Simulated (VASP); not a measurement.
Here is the system:

```xyz
5
Lattice="4.0642 0.0000 0.0000 0.0000 4.0642 0.0000 0.0000 0.0000 4.0642" Properties=species:S:1:pos:R:3 pbc="T T T"
Sr     2.0321     2.0321     2.0321
Sn     0.0000     0.0000     0.0000
O      2.0321     0.0000     0.0000
O      0.0000     2.0321     0.0000
O      0.0000     0.0000     2.0321
```

Level of theory: PBEsol GGA, VASP's PBE PAW potentials (set 64) (plane waves; VASP). Settings: 520 eV cut-off, Gaussian smearing of 0.050 eV, potentials Sr_sv Sn_d O.

Unless said otherwise, spin-orbit coupling is left out, though it shifts the bands of the heavy elements here.

### Question
Give the energies of bands 13 to 24 at the high-symmetry points, in eV from the valence-band maximum.

### Answer

```json
[
 {"band": "13", "Γ": "-5.04", "X": "-4.91", "M": "-6.87", "R": "-9.15"},
 {"band": "14", "Γ": "-5.04", "X": "-4.91", "M": "-4.43", "R": "-2.52"},
 {"band": "15", "Γ": "-5.04", "X": "-4.59", "M": "-3.32", "R": "-2.52"},
 {"band": "16", "Γ": "-1.09", "X": "-2.69", "M": "-1.73", "R": "-2.52"},
 {"band": "17", "Γ": "-1.09", "X": "-1.78", "M": "-1.73", "R": "-0.67"},
 {"band": "18", "Γ": "-1.09", "X": "-1.29", "M": "-1.71", "R": "-0.67"},
 {"band": "19", "Γ": "-0.85", "X": "-1.29", "M": "-1.71", "R": "0.00"},
 {"band": "20", "Γ": "-0.85", "X": "-1.22", "M": "-0.69", "R": "0.00"},
 {"band": "21", "Γ": "-0.85", "X": "-1.22", "M": "-0.08", "R": "0.00"},
 {"band": "22", "Γ": "1.30", "X": "5.33", "M": "6.93", "R": "5.42"},
 {"band": "23", "Γ": "5.12", "X": "6.71", "M": "7.63", "R": "5.42"},
 {"band": "24", "Γ": "5.12", "X": "6.82", "M": "8.26", "R": "5.42"}
]
```

The gap is indirect, 1.30 eV, from the valence maximum at R to the conduction minimum at Γ.

The structure comes from a computed database's SrSnO3 entry (Pm-3m); how it stands against other phases isn't given here. It was relaxed first.
